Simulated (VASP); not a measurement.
Method: PBE GGA, VASP's PBE PAW potentials (set 64) (plane waves; VASP).

VASP input:

**INCAR**
```
SYSTEM = FeSi
PREC = Accurate
ENCUT = 500
EDIFF = 1E-6
NELM = 100
ALGO = Normal
LREAL = .FALSE.
LASPH = .TRUE.
ISMEAR = 0
SIGMA = 0.05
GGA = PE
LMAXMIX = 4
LWAVE = .FALSE.
LCHARG = .FALSE.
IBRION = 2
ISIF = 3
NSW = 40
EDIFFG = -0.02
PSTRESS = 200
```

**KPOINTS**
```
Automatic mesh
0
Gamma
5 5 5
0 0 0
```

POSCAR:
```
FeSi
1
    4.3367975659    -0.0000000000     0.0000000000
    0.0000000000     4.3367975659    -0.0000000000
   -0.0000000000     0.0000000000     4.3367975659
Fe Si
4 4
Direct
  0.8606926495   0.6393073505   0.3606926495
  0.3606926495   0.8606926495   0.6393073505
  0.1393073505   0.1393073505   0.1393073505
  0.6393073505   0.3606926495   0.8606926495
  0.1578783128   0.3421216872   0.6578783128
  0.6578783128   0.1578783128   0.3421216872
  0.8421216872   0.8421216872   0.8421216872
  0.3421216872   0.6578783128   0.1578783128
```

POTCAR, in this order: Fe Si (PBE.64 set). Program: vasp_std.

### Question
Predict the energy per atom (σ→0), without the pressure–volume term.

### Answer

```json
{
  "energy per atom (σ→0)": "-7.301 eV/atom"
}
```

**OSZICAR**
```
...
DAV:   9    -0.584157874004E+02    0.68143E-01   -0.41080E-01  1007   0.627E+00    0.108E+00
DAV:  10    -0.584085888832E+02    0.71985E-02   -0.13853E-02   783   0.139E+00    0.419E-01
DAV:  11    -0.584072974732E+02    0.12914E-02   -0.95865E-03  1002   0.119E+00    0.133E-01
DAV:  12    -0.584072485647E+02    0.48909E-04   -0.24599E-04  1007   0.157E-01    0.525E-02
DAV:  13    -0.584072431000E+02    0.54646E-05   -0.66372E-05   999   0.811E-02    0.152E-02
DAV:  14    -0.584072420920E+02    0.10080E-05   -0.17501E-06   503   0.164E-02    0.324E-03
DAV:  15    -0.584072424005E+02   -0.30851E-06   -0.63118E-07   464   0.126E-02
   1 F= -.48225388E+02 E0= -.48225241E+02  d E =-.482254E+02
```

The compound is FeSi in the B20 structure. It was relaxed first under an external pressure of 20 GPa. The run is not spin-polarised, so no magnetic state was tried. With PSTRESS set, F and E0 in the last line of OSZICAR include the pressure–volume term; the energies in the DAV lines don't.
